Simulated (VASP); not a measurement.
These are optB88-vdW, VASP's PBE PAW potentials (set 64) (plane waves; VASP 6.6.1) values and carry that method's errors.

A VASP calculation is set up with these files.

POSCAR:
```
Mg2Sn
1
    0.0000000000     3.4198748933     3.4198748933
    3.4198748933     0.0000000000     3.4198748933
    3.4198748933     3.4198748933     0.0000000000
Mg Sn
2 1
Direct
  0.2500000000   0.2500000000   0.2500000000
  0.7500000000   0.7500000000   0.7500000000
  1.0000000000   0.0000000000   1.0000000000
```

INCAR:
```
SYSTEM = Mg2Sn
PREC = Accurate
ENCUT = 520
EDIFF = 1E-7
NELM = 100
ALGO = Normal
LREAL = .FALSE.
LASPH = .TRUE.
ISMEAR = 1
SIGMA = 0.1
GGA = BO
PARAM1 = 0.1833333333
PARAM2 = 0.22
LUSE_VDW = .TRUE.
AGGAC = 0.0
LMAXMIX = 4
LWAVE = .FALSE.
LCHARG = .FALSE.
ISIF = 2
```

### KPOINTS
```
Automatic
0
gamma
 8 8 8
```

POTCAR, in this order: Mg Sn_d (PBE.64 set). Program: vasp_std.

Output

**OSZICAR**
```
       N       E                     dE             d eps       ncg     rms          rms(c)
DAV:   1     0.930273324230E+02    0.93027E+02   -0.86877E+03   764   0.142E+03
DAV:   2     0.511453945419E+01   -0.87913E+02   -0.86229E+02   769   0.298E+02
DAV:   3    -0.133769470444E+01   -0.64522E+01   -0.64025E+01   969   0.822E+01
DAV:   4    -0.150559930053E+01   -0.16790E+00   -0.16787E+00   906   0.144E+01
DAV:   5    -0.151189063466E+01   -0.62913E-02   -0.62912E-02  1045   0.249E+00    0.315E+00
DAV:   6    -0.123507866467E+01    0.27681E+00   -0.38882E-01   919   0.313E+00    0.173E+00
DAV:   7    -0.118163723407E+01    0.53441E-01   -0.26474E-01   929   0.325E+00    0.499E-01
DAV:   8    -0.118578906039E+01   -0.41518E-02   -0.17665E-02   904   0.189E+00    0.188E-01
DAV:   9    -0.118631163164E+01   -0.52257E-03   -0.15609E-03   934   0.536E-01    0.289E-02
DAV:  10    -0.118632117864E+01   -0.95470E-05   -0.10779E-04   872   0.729E-02    0.102E-02
DAV:  11    -0.118632919934E+01   -0.80207E-05   -0.22510E-05   829   0.493E-02    0.561E-03
DAV:  12    -0.118632924060E+01   -0.41259E-07   -0.70224E-07  1002   0.121E-02
   1 F= -.11863292E+01 E0= -.11865184E+01  d E =0.567591E-03
```

File OUTCAR:
```
------------------------ aborting loop because EDIFF is reached ----------------------------------------
  FORCE on cell =-STRESS in cart. coord.  units (eV):
  Direction    XX          YY          ZZ          XY          YZ          ZX
  --------------------------------------------------------------------------------------
  Total       -0.5803160     -0.5803160     -0.5803160     -0.0000000      0.0000000     -0.0000000
  in kB      -11.6228998    -11.6228998    -11.6228998     -0.0000000      0.0000000     -0.0000000
  external PRESSURE =     -11.6228998 kB  Pullay stress =       0.0000000 kB
  volume of cell :       79.99
      direct lattice vectors                 reciprocal lattice vectors
     0.000000000  3.419874893  3.419874893    -0.146204179  0.146204179  0.146204179
     3.419874893  0.000000000  3.419874893     0.146204179 -0.146204179  0.146204179
     3.419874893  3.419874893  0.000000000     0.146204179  0.146204179 -0.146204179
  FREE ENERGIE OF THE ION-ELECTRON SYSTEM (eV)
  ---------------------------------------------------
  free  energy   TOTEN  =        -1.1863292406 eV

  energy  without entropy=       -1.1868968321  energy(sigma->0) =       -1.18651844
```
(Selected blocks of OUTCAR.)

The compound is Mg2Sn in the antifluorite structure. This cell is one point of a volume scan, at 1.03 of the reference volume.
